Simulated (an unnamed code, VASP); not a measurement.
# Cross-check of Ga6Si5N6O10 (amorphous SiO2 against GaN(10-10), 9.0 A) between VASP and the unnamed code, part 2 of 2

One calculation is typed for both programs; each brings its own data sets. How far apart do they land? Of the first pair: The structure shown is the start of the unnamed-code relaxation below; VASP solves that cell, so the two are compared at the walk's first step.

VASP 6.6.1 and the unnamed code.

So far: Starting point; the unnamed code: relaxation, PBE.

### Step 3. VASP: single point, PBE, start cell, pair 1

Level of this step: PBE; plane waves and PAW (Ga_d, N, Si, O) (VASP).

The same cell, functional, mesh and smearing now go to VASP, with its own data sets.

Lines of VASP's logs that name or quote its potential files are left out.

The input, INCAR:

```
SYSTEM = Ga6Si5N6O10
PREC = Accurate
ENCUT = 520
EDIFF = 1E-06
NELM = 120
ISMEAR = -1
SIGMA = 0.025
LREAL = Auto
ALGO = Normal
GGA = PE
NBANDS = 456
LORBIT = 11
LWAVE = .FALSE.
LCHARG = .FALSE.
ISIF = 2
LASPH = .TRUE.
GGA_COMPAT = .FALSE.
EFERMI = MIDGAP
NCORE = 2
```

The input, POSCAR:

```
Ga6Si5N6O10
1.0
   10.4600000000      0.0000000000      0.0000000000
    0.0000000000      9.6300000000      0.0000000000
    0.0000000000      0.0000000000     14.5613400000
Ga N Si O
24 24 20 40
Direct
    0.9944072658      0.0037487020      0.3181781347
    0.2376195029      0.0009657321      0.0596098985
    0.9854206501      0.1584527518      0.1239995770
    0.2408986616      0.1669366563      0.2406921341
    0.9794072658      0.3352751817      0.3026713201
    0.2457743786      0.3447663551      0.0818812005
    0.9944933078      0.5149844237      0.1277011594
    0.2521128107      0.5006334372      0.2719186558
    0.0009847036      0.6740186916      0.3000891401
    0.2383460803      0.6815368640      0.0975322326
    0.9931357553      0.8402388370      0.0336026767
    0.2502676864      0.8453894081      0.3305396344
    0.4959273423      0.0104569055      0.2904471704
    0.7437954111      0.0057113188      0.0197577970
    0.4989961759      0.1747663551      0.0947165577
    0.7492734226      0.1622014538      0.2230014545
    0.5058795411      0.3335825545      0.2837307555
    0.7530975143      0.3428556594      0.0408822265
    0.4986424474      0.4991796469      0.1098319248
    0.7501338432      0.5053271028      0.2395177916
    0.4971414914      0.6684319834      0.2992787752
    0.7406787763      0.6696677051      0.0529621587
    0.4997227533      0.8439563863      0.1070986599
    0.7407074570      0.8435825545      0.2899801804
    0.0652390057      0.0032606438      0.0827533730
    0.3272562141      0.0469781931      0.3363907443
    0.0581931166      0.1720560748      0.2528201388
    0.3122275335      0.1733852544      0.1185467821
    0.0639866157      0.3388577362      0.0736814057
    0.3214531549      0.3196573209      0.3099783399
[... 72 atom lines left out ...]
    0.3809942639      0.5660851506      0.9144694101
    0.1771510516      0.2424610592      0.4436198866
    0.6460325048      0.5997819315      0.8821372209
    0.9305258126      0.2312876428      0.4732874859
    0.8777533461      0.4863447560      0.4317871844
    0.4660994264      0.9058670820      0.4777307583
```

The input, KPOINTS:

```
Automatic mesh
0
Gamma
1 1 1
0 0 0
```

PAW data sets: Ga_d, N, Si and O (PBE family, release 64).

On the command line:

```bash
$ mpirun -np 8 vasp_gam
```

Numbers of over 12 decimals in the logs are rounded to 6 here.

The log of the run:

```text
[banner, memory and clock lines left out]
running    8 mpi-ranks, on    1 nodes
[...]
LDA part: xc-table for (Slater+PW92), standard interpolation
 POSCAR, INCAR and KPOINTS ok, starting setup
[...]
entering main loop
       N       E                     dE             d eps       ncg     rms          rms(c)
DAV:   1     0.190135294760E+05    0.19014E+05   -0.28625E+05   912   0.269E+03
DAV:   2     0.452678380730E+04   -0.14487E+05   -0.13722E+05   912   0.824E+02
DAV:   3    -0.190989915116E+03   -0.47178E+04   -0.43995E+04  1264   0.345E+02
DAV:   4    -0.824093289553E+03   -0.63310E+03   -0.62353E+03  1264   0.135E+02
[...]
DAV:  18    -0.737586179626E+03   -0.12812E-04   -0.19125E-04  1216   0.418E-02    0.122E-02
DAV:  19    -0.737586179907E+03   -0.28119E-06   -0.31771E-05  1224   0.232E-02    0.927E-03
DAV:  20    -0.737586179537E+03    0.37042E-06   -0.92460E-06   912   0.166E-02
   1 F= -.73758618E+03 E0= -.73758616E+03  d E =-.466293E-04
```

Parts of OUTCAR (step 3):

```text
  FREE ENERGIE OF THE ION-ELECTRON SYSTEM (eV)
  ---------------------------------------------------
  free  energy   TOTEN  =      -737.5861795371 eV

  energy  without entropy=     -737.5861329078  energy(sigma->0) =     -737.58615622

[... 1 further part left out ...]
```

The run ends at a pressure of 0.96 GPa, with forces up to 0.97 eV/Å.

### Step 4. Side by side

Known differences besides the potentials themselves: the cutoff is 420 eV in the unnamed code and 520 eV in VASP (PREC = Accurate, projectors in real space). Total energies have different zeros and are not compared.

Forces on 10 of the 108 atoms, those with the largest forces and the largest differences (eV/Å; atoms numbered as in POSCAR):

```tsv
atom	unnamed code x, y, z	VASP x, y, z
Ga3	0.207, -0.641, 0.020	0.217, -0.695, 0.003
Ga11	-0.020, -0.045, 0.747	-0.013, -0.038, 0.772
Ga21	-0.494, -0.269, -0.353	-0.528, -0.284, -0.344
N26	0.004, -0.739, 0.036	0.016, -0.729, 0.053
Si58	-0.138, 0.627, 0.172	-0.028, 0.615, 0.215
Si60	-0.423, 0.215, 0.319	-0.339, 0.195, 0.305
O80	0.057, 0.124, -0.788	0.053, 0.137, -0.747
O86	0.394, -0.042, -0.679	0.330, -0.012, -0.668
O91	0.078, -0.070, -1.017	0.067, -0.077, -0.963
O94	0.123, -0.060, -0.370	-0.002, -0.054, -0.413
```

The forces differ by 23 meV/Å r.m.s., which is 10.9 % of the r.m.s. force of 0.212 eV/Å (both taken over all components).

### Step 5. The unnamed code: relaxation, PBE

This run makes the geometry at which the two programs are then compared. The cell compared in this pair holds 1483.03 Å³, against 1466.76 Å³ for the pair before.

The structure compared here is the end of the unnamed-code relaxation.

This is the run of step 2 again, met here at its other cell.

### Step 6. VASP: single point, PBE, cell relaxed in part, pair 2

The same cell, functional, mesh and smearing now go to VASP, with its own data sets.

Edit INCAR of step 3 so:

```diff
@@ -2,3 +2,3 @@
 PREC = Accurate
-ENCUT = 520
+ENCUT = 600
 EDIFF = 1E-06
```

The input, POSCAR:

```
Ga6Si5N6O10
1.0
   10.4600000000      0.0000000000      0.0000000000
    0.0000000000      9.6300000000      0.0000000000
    0.0000000000      0.0000000000     14.7228800000
Ga N Si O
24 24 20 40
Direct
    0.9976300000      0.0034700000      0.3237500000
    0.2496600000      0.9957900000      0.0551700000
    0.9990400000      0.1473900000      0.1139200000
    0.2461500000      0.1593800000      0.2384700000
    0.9878200000      0.3237900000      0.2989700000
    0.2499900000      0.3363600000      0.0862200000
    0.0011000000      0.5125200000      0.1448200000
    0.2599600000      0.5037600000      0.2728200000
    0.9991900000      0.6702100000      0.3161600000
    0.2483600000      0.6650400000      0.0804200000
    0.0042400000      0.8311700000      0.0186100000
    0.2528900000      0.8449600000      0.3367800000
    0.4932700000      0.0093800000      0.2795200000
    0.7533800000      0.0072500000      0.0113700000
    0.5145600000      0.1774400000      0.0943800000
    0.7604000000      0.1589200000      0.2247700000
    0.5064300000      0.3312300000      0.2828200000
    0.7728200000      0.3494400000      0.0470200000
    0.5111100000      0.4961100000      0.1100400000
    0.7526600000      0.5005000000      0.2500200000
    0.4933800000      0.6701100000      0.2903300000
    0.7541600000      0.6686300000      0.0558000000
    0.5072900000      0.8399200000      0.1023600000
    0.7396400000      0.8444400000      0.2971800000
    0.0773200000      0.9861200000      0.0764500000
    0.3306600000      0.0400600000      0.3341300000
    0.0638700000      0.1609300000      0.2482000000
    0.3250500000      0.1652500000      0.1164600000
    0.0683800000      0.3415500000      0.0821000000
    0.3230900000      0.3170000000      0.3029100000
[... 72 atom lines left out ...]
    0.3865400000      0.5763400000      0.9182500000
    0.1852700000      0.2626500000      0.4438500000
    0.6473000000      0.6048900000      0.8780000000
    0.9387600000      0.2376800000      0.4724500000
    0.8699400000      0.4869700000      0.4394000000
    0.4429000000      0.8911000000      0.4856500000
```

KPOINTS is that of step 3.

On the command line:

```bash
$ mpirun -np 8 vasp_gam
```

The log of the run:

```text
[... set-up lines as in an earlier step ...]
 entering main loop
       N       E                     dE             d eps       ncg     rms          rms(c)
DAV:   1     0.201397442641E+05    0.20140E+05   -0.30797E+05   936   0.292E+03
DAV:   2     0.484855880149E+04   -0.15291E+05   -0.14458E+05   912   0.903E+02
DAV:   3    -0.132919696705E+03   -0.49815E+04   -0.46519E+04  1264   0.368E+02
DAV:   4    -0.821869401145E+03   -0.68895E+03   -0.67907E+03  1280   0.143E+02
[...]
DAV:  20    -0.739513312386E+03   -0.36640E-06   -0.15355E-05   952   0.220E-02    0.512E-03
DAV:  21    -0.739513312767E+03   -0.38065E-06   -0.10861E-05  1000   0.145E-02    0.252E-03
DAV:  22    -0.739513313158E+03   -0.39091E-06   -0.45341E-06   800   0.695E-03
   1 F= -.73951331E+03 E0= -.73951331E+03  d E =-.643276E-08
```

OUTCAR, selected parts (step 6):

```text
  FREE ENERGIE OF THE ION-ELECTRON SYSTEM (eV)
  ---------------------------------------------------
  free  energy   TOTEN  =      -739.5133131576 eV

  energy  without entropy=     -739.5133131512  energy(sigma->0) =     -739.51331315

[... 1 part as in an earlier step ...]
```

The run ends at a pressure of -0.02 GPa, with forces up to 0.10 eV/Å.

### Step 7. Differences

What differs besides the data sets and the points named for the pairs above, as far as they apply: the cutoff is 420 eV in the unnamed code and 600 eV in VASP (PREC = Accurate, projectors in real space). Total energies have different zeros and are not compared.

Compared:

```tsv
quantity	unnamed code	VASP	difference
pressure (GPa)	0.07	-0.02	+0.09
gap on the k mesh (eV)	0.997	0.979	+0.018
```

Forces on 7 of the 108 atoms, those with the largest forces and the largest differences (eV/Å; atoms numbered as in POSCAR):

```tsv
atom	unnamed code x, y, z	VASP x, y, z
Si50	-0.002, -0.008, 0.000	-0.003, -0.089, -0.007
Si55	-0.005, -0.012, 0.013	-0.049, -0.050, 0.017
Si58	0.011, 0.011, 0.001	0.091, 0.023, 0.043
Si60	-0.004, 0.001, -0.011	0.089, -0.019, -0.020
O86	-0.007, -0.005, 0.006	-0.077, 0.019, 0.010
O87	0.000, -0.004, 0.002	0.015, -0.070, -0.012
O94	-0.016, -0.006, 0.007	-0.087, -0.013, -0.029
```

The forces differ by 22 meV/Å r.m.s., where the r.m.s. force is 0.006 eV/Å in the unnamed code and 0.023 eV/Å in VASP: the atoms lie near their places of rest in the unnamed code, so a percentage would say little (all taken over all components). A gap on the mesh is an upper bound, since the band edges may lie between its points.

### Step 8. Results

```
r.m.s. force difference (single point, PBE, start cell, pair 1)           : 11 % of the r.m.s. force
r.m.s. force difference (single point, PBE, cell relaxed in part, pair 2) : 22 meV/Å
```

What this shows: The r.m.s. force difference is 11 % of the r.m.s. force (single point, PBE, start cell, pair 1), beyond the 3 % picked in this series as the mark of a large difference. What causes the difference of the single point, PBE, start cell, pair 1 pair stays open here. What causes the difference of the single point, PBE, cell relaxed in part, pair 2 pair stays open here. Such differences can come from data sets, numerical settings and the points named under the comparisons, not from the functional's error against experiment.

[Lines on the potential files, build, host, timing and source positions are cut from VASP's logs without a mark.]

[Logs are printed without paths, hosts, clocks, repeated set-up lines and the standing remarks that a program may print on its own settings, such as how far it seeks lower states.]

[Hosts, paths, dates, database ids (printed as entryN), source tags and the programs' standing remarks are cut or masked in the printed files.]

[VASP runs that did not converge can be left out without a line of their own.]
